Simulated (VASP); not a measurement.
Calculation: LDA (Ceperley-Alder, Perdew-Zunger), VASP's LDA PAW potentials (set 64) (plane waves; VASP).

A VASP calculation is set up with these files.

POSCAR:
```
CuZn
1
    2.8744246954    -0.0000000000    -0.0000000000
   -0.0000000000     2.8744246954    -0.0000000000
    0.0000000000     0.0000000000     2.8744246954
Zn Cu
1 1
Direct
  0.5000000000   0.5000000000   0.5000000000
  0.0000000000   0.0000000000   0.0000000000
```

### INCAR
```
! general
SYSTEM   =  CuZn
PREC     =  Accurate
ENCUT    =  520
LREAL    =  F   ! projection in real space or not
LASPH    =  T   ! aspherical one-centre terms
ICHARG   =  11   ! fixed density

! electronic loop
EDIFF    =  1E-7   ! SCF stop (eV)
NELM     =  100
ALGO     =  Normal   ! blocked Davidson
LMAXMIX  =  4

! smearing
ISMEAR   =  0
SIGMA    =  0.05   ! width (eV)

! output
LWAVE    =  F
LCHARG   =  F
LORBIT   =  11   ! lm-projected
```

**KPOINTS**
```
k-points along high-symmetry lines
15
Line-mode
Reciprocal
  0.000000   0.000000   0.000000 ! GAMMA
  0.000000   0.500000   0.000000 ! X

  0.000000   0.500000   0.000000 ! X
  0.500000   0.500000   0.000000 ! M

  0.500000   0.500000   0.000000 ! M
  0.000000   0.000000   0.000000 ! GAMMA

  0.000000   0.000000   0.000000 ! GAMMA
  0.500000   0.500000   0.500000 ! R

  0.500000   0.500000   0.500000 ! R
  0.000000   0.500000   0.000000 ! X

  0.500000   0.500000   0.500000 ! R
  0.500000   0.500000   0.000000 ! M
```

POTCAR, in this order: Zn Cu (LDA.64 set). Program: vasp_std. Read from the step before: CHGCAR.

What VASP printed:

### OSZICAR
```
       N       E                     dE             d eps       ncg     rms          rms(c)
DAV:   1     0.108519095872E+03    0.10852E+03   -0.11762E+04  2868   0.266E+03
DAV:   2    -0.275949763670E+01   -0.11128E+03   -0.10802E+03  2721   0.329E+02
DAV:   3    -0.585609479178E+01   -0.30966E+01   -0.30909E+01  3260   0.736E+01
DAV:   4    -0.587976098466E+01   -0.23666E-01   -0.23660E-01  3407   0.563E+00
DAV:   5    -0.588009767366E+01   -0.33669E-03   -0.33669E-03  3429   0.671E-01
DAV:   6    -0.588010735754E+01   -0.96839E-05   -0.96840E-05  3461   0.965E-02
DAV:   7    -0.588010779356E+01   -0.43603E-06   -0.43615E-06  3465   0.209E-02
DAV:   8    -0.588010781057E+01   -0.17011E-07   -0.16896E-07  2934   0.356E-03
   1 F= -.58801078E+01 E0= -.58794928E+01  d E =-.122999E-02
```

OUTCAR:
```
 val. band max:        7.9498605139   @ k =   0.0000   0.2143   0.0000

 cond. band min:       8.0775390434   @ k =   0.5000   0.5000   0.0000



 k-point     1 :       0.0000    0.0000    0.0000
  band No.  band energies     occupation
      1      -4.8783      2.00000
      2      -2.1336      2.00000
      3      -2.1336      2.00000
      4      -1.3208      2.00000
      5      -1.3208      2.00000
      6      -1.3208      2.00000
      7       2.2094      2.00000
      8       2.2094      2.00000
      9       3.1277      2.00000
     10       3.1277      2.00000
     11       3.1277      2.00000
     12      12.4732      0.00000
     13      12.4732      0.00000
     14      12.4732      0.00000
     15      17.8983      0.00000

 k-point     2 :       0.0000    0.0357    0.0000
  band No.  band energies     occupation
      1      -4.8539      2.00000
      2      -2.1303      2.00000
      3      -2.1279      2.00000
      4      -1.3231      2.00000
      5      -1.3231      2.00000
      6      -1.3195      2.00000
      7       2.2074      2.00000
      8       2.2120      2.00000
      9       3.1185      2.00000
     10       3.1185      2.00000
     11       3.1265      2.00000
     12      12.2221      0.00000
     13      12.5113      0.00000
     14      12.5113      0.00000
     15      17.9105      0.00000

 k-point     3 :       0.0000    0.0714    0.0000
  band No.  band energies     occupation
      1      -4.7809      2.00000
      2      -2.1204      2.00000
      3      -2.1107      2.00000
      4      -1.3298      2.00000
      5      -1.3298      2.00000
      6      -1.3157      2.00000
      7       2.2015      2.00000
      8       2.2192      2.00000
      9       3.0914      2.00000
     10       3.0914      2.00000
     11       3.1229      2.00000
     12      11.5825      0.00000
     13      12.6251      0.00000
     14      12.6251      0.00000
     15      17.9472      0.00000

...
```

The density is held fixed in this step, so its total energy and stress have no physical meaning.

The compound is CuZn in the CsCl type structure. It was relaxed first, which changed the volume by -7 %. The electron count is odd and the run is not spin-polarised, which forces a metal.
